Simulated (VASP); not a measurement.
A run of VASP 6.6.1 is set up as follows.

The input INCAR:

```
SYSTEM = MoN2
ALGO = Normal ; EDIFF = 1E-7
EDIFFG = -0.002 ; ENCUT = 520
GGA = CA ; IBRION = 2
ISIF = 3 ; ISMEAR = 0
KPAR = 4 ; LASPH = .True.
LCHARG = .False. ; LREAL = .False.
LWAVE = .False. ; NELM = 80
NSW = 80 ; PREC = Accurate
SIGMA = 0.02
```

The input KPOINTS:

```
k-points
0
Gamma
  12 12 12
  0 0 0
```

File POSCAR:

```
MoN2
1.0
    1.4270000000      0.8238788300      5.3126666700
   -1.4270000000      0.8238788300      5.3126666700
    0.0000000000     -1.6477576700      5.3126666700
Mo N
1 2
Direct
    1.0000000000      0.0000000000      0.0000000000
    0.2580000000      0.2580000000      0.2580000000
    0.4020000000      0.4020000000      0.4020000000
```

Potentials or basis: VASP PAW LDA potentials, release 64 (Mo_sv, N).

Launch:

```bash
$ cat potpaw_LDA.64/Mo_sv/POTCAR potpaw_LDA.64/N/POTCAR > POTCAR
$ mpirun -np 4 vasp_std > vasp.out
```

Q: What does it give for the space group after relaxing (to 0.05 Å)?

A: R3m (No. 160).

Q: Estimate the relaxed volume.

A: 10.15 Å³/atom.

Q: Predict the band gap on the k mesh.

A: None (metal or under the smearing width).

Final structure:
```xyz
3
Lattice="1.5278 0.8821 3.7652 -1.5278 0.8821 3.7652 0.0000 -1.7642 3.7652" Properties=species:S:1:pos:R:3 pbc="T T T"
Mo    0.0000    0.0000    0.0895
N     0.0000    0.0000    2.6686
N     0.0000    0.0000    4.6970
```

Caveat: the volume moved by over 15 % at a fixed basis, so the end points are rough.

The LDA cell relaxation behind this (3 atoms in its input) took 46 min on 4 MPI ranks of Intel Xeon Platinum 8488C (Sapphire Rapids). The host was shared with other jobs.
